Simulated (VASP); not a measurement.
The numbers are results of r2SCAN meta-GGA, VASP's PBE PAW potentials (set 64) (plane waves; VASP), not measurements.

A VASP calculation is set up with these files.

### POSCAR
```
EuO
1.0
  0.0000000000   2.4676889603   2.4676889603
  2.4676889603   0.0000000000   2.4676889603
  2.4676889603   2.4676889603   0.0000000000
Eu O
1 1
Direct
  0.0000000000   0.0000000000   0.0000000000
  0.5000000000   0.5000000000   0.5000000000
```

File KPOINTS:
```
Automatic mesh
0
Gamma
8 8 8
0 0 0
```

### INCAR
```
SYSTEM = EuO
PREC = Accurate
ENCUT = 520
EDIFF = 1E-8
NELM = 100
ALGO = Normal
LREAL = .FALSE.
LASPH = .TRUE.
ISMEAR = 0
SIGMA = 0.05
METAGGA = R2SCAN
LMIXTAU = .TRUE.
LMAXMIX = 6
LWAVE = .FALSE.
LCHARG = .FALSE.
IBRION = 1
ISIF = 2
NSW = 30
EDIFFG = -0.001
```

POTCAR, in this order: Eu_2 O (PBE.64 set). Program: vasp_std.

Output

### OUTCAR
```
 ion  position               nearest neighbor table
   1  0.000  0.000  0.000-   2 2.47   2 2.47   2 2.47   2 2.47   2 2.47   2 2.47
   2  0.500  0.500  0.500-   1 2.47   1 2.47   1 2.47   1 2.47   1 2.47   1 2.47
  LATTYP: Found a face centered cubic cell.
 ALAT       =     4.9353779206
 Subroutine PRICEL returns:
 Original cell was already a primitive cell.
 Subroutine GETGRP returns: Found 48 space group operations
The static configuration has the point symmetry O_h .
The dynamic configuration has the point symmetry O_h .
 Subroutine INISYM returns: Found 48 space group operations
 Subroutine IBZKPT returns following result:
 Found     29 irreducible k-points:

 Following reciprocal coordinates:
            Coordinates               Weight
  0.000000  0.000000  0.000000      1.000000
  0.125000  0.000000  0.000000      8.000000
  0.250000  0.000000  0.000000      8.000000
  0.375000  0.000000  0.000000      8.000000
  0.500000  0.000000  0.000000      4.000000
  0.125000  0.125000  0.000000      6.000000
  0.250000  0.125000  0.000000     24.000000
  0.375000  0.125000  0.000000     24.000000
  0.500000  0.125000  0.000000     24.000000
 -0.375000  0.125000  0.000000     24.000000
 -0.250000  0.125000  0.000000     24.000000
 -0.125000  0.125000  0.000000     12.000000
  0.250000  0.250000  0.000000      6.000000
  0.375000  0.250000  0.000000     24.000000
  0.500000  0.250000  0.000000     24.000000
 -0.375000  0.250000  0.000000     24.000000
 -0.250000  0.250000  0.000000     12.000000
  0.375000  0.375000  0.000000      6.000000
  0.500000  0.375000  0.000000     24.000000
 -0.375000  0.375000  0.000000     12.000000
  0.500000  0.500000  0.000000      3.000000
  0.375000  0.250000  0.125000     24.000000
  0.500000  0.250000  0.125000     48.000000
 -0.375000  0.250000  0.125000     24.000000
...
```

OSZICAR:
```
       N       E                     dE             d eps       ncg     rms          rms(c)
DAV:   1     0.661945059080E+02    0.66195E+02   -0.66419E+03   678   0.128E+03
DAV:   2    -0.354777658828E+02   -0.10167E+03   -0.95460E+02   916   0.329E+02
DAV:   3    -0.445594792301E+02   -0.90817E+01   -0.85633E+01  1037   0.988E+01
DAV:   4    -0.447129546372E+02   -0.15348E+00   -0.15284E+00   968   0.113E+01
DAV:   5    -0.447147572686E+02   -0.18026E-02   -0.18018E-02   942   0.973E-01    0.187E+01
DAV:   6    -0.400918944772E+02    0.46229E+01   -0.80113E+00  1000   0.288E+01    0.159E+01
DAV:   7    -0.400224296960E+02    0.69465E-01   -0.37152E-01   847   0.743E+00    0.954E+00
DAV:   8    -0.410050229203E+02   -0.98259E+00   -0.56838E-01   912   0.101E+01    0.106E+00
DAV:   9    -0.401923309287E+02    0.81269E+00   -0.26677E-01   914   0.765E+00    0.452E-01
DAV:  10    -0.402778691364E+02   -0.85538E-01   -0.87843E-02   980   0.340E+00    0.658E-01
DAV:  11    -0.402298105668E+02    0.48059E-01   -0.45068E-02   939   0.251E+00    0.337E-01
DAV:  12    -0.402266206861E+02    0.31899E-02   -0.56270E-03   698   0.102E+00    0.668E-02
DAV:  13    -0.402270733055E+02   -0.45262E-03   -0.22787E-03   909   0.483E-01    0.120E-01
DAV:  14    -0.402274959893E+02   -0.42268E-03   -0.87603E-05   915   0.112E-01    0.959E-02
DAV:  15    -0.402278753180E+02   -0.37933E-03   -0.31875E-04   874   0.168E-01    0.174E-02
DAV:  16    -0.402279550337E+02   -0.79716E-04   -0.65982E-05   935   0.101E-01    0.473E-03
DAV:  17    -0.402279538574E+02    0.11763E-05   -0.58682E-07   786   0.981E-03    0.437E-03
DAV:  18    -0.402279579995E+02   -0.41421E-05   -0.13262E-06   886   0.123E-02    0.309E-03
DAV:  19    -0.402279588917E+02   -0.89223E-06   -0.73213E-07   705   0.100E-02    0.549E-04
DAV:  20    -0.402279588099E+02    0.81779E-07   -0.10132E-07   801   0.405E-03    0.540E-04
DAV:  21    -0.402279588814E+02   -0.71401E-07   -0.31326E-09   418   0.738E-04    0.373E-04
DAV:  22    -0.402279587887E+02    0.92698E-07   -0.26498E-09   379   0.773E-04    0.242E-04
DAV:  23    -0.402279588109E+02   -0.22220E-07   -0.16420E-09   373   0.843E-04    0.147E-04
DAV:  24    -0.402279588046E+02    0.62455E-08   -0.46134E-10   373   0.492E-04
   1 F= -.40227959E+02 E0= -.40227959E+02  d E =-.402280E+02
```

File OUTCAR:
```
------------------------ aborting loop because EDIFF is reached ----------------------------------------
  FORCE on cell =-STRESS in cart. coord.  units (eV):
  Direction    XX          YY          ZZ          XY          YZ          ZX
  --------------------------------------------------------------------------------------
  Total       -0.0138549     -0.0138549     -0.0138549     -0.0000000     -0.0000000      0.0000000
  in kB       -0.7386055     -0.7386055     -0.7386055     -0.0000000     -0.0000000      0.0000000
  external PRESSURE =      -0.7386055 kB  Pullay stress =       0.0000000 kB
  volume of cell :       30.05
      direct lattice vectors                 reciprocal lattice vectors
     0.000000000  2.467688960  2.467688960    -0.202618729  0.202618729  0.202618729
     2.467688960  0.000000000  2.467688960     0.202618729 -0.202618729  0.202618729
     2.467688960  2.467688960  0.000000000     0.202618729  0.202618729 -0.202618729
 POSITION                                       TOTAL-FORCE (eV/Angst)
 -----------------------------------------------------------------------------------
      0.00000      0.00000      0.00000         0.000000      0.000000      0.000000
      2.46769      2.46769      2.46769         0.000000     -0.000000     -0.000000
 -----------------------------------------------------------------------------------
    total drift:                                0.000000      0.000000      0.000000
  FREE ENERGIE OF THE ION-ELECTRON SYSTEM (eV)
  ---------------------------------------------------
  free  energy   TOTEN  =       -40.2279588046 eV

  energy  without entropy=      -40.2279588046  energy(sigma->0) =      -40.22795880

 reached required accuracy - stopping structural energy minimisation
```
(Selected blocks of OUTCAR.)

The 4f electrons are frozen in the core of the lanthanide potential, so 4f levels, which can set the real gap, and their magnetism are missing.

The compound is EuO in the rock salt structure. It was relaxed first, which changed the volume by -11 %. The start is the result of an earlier pass.
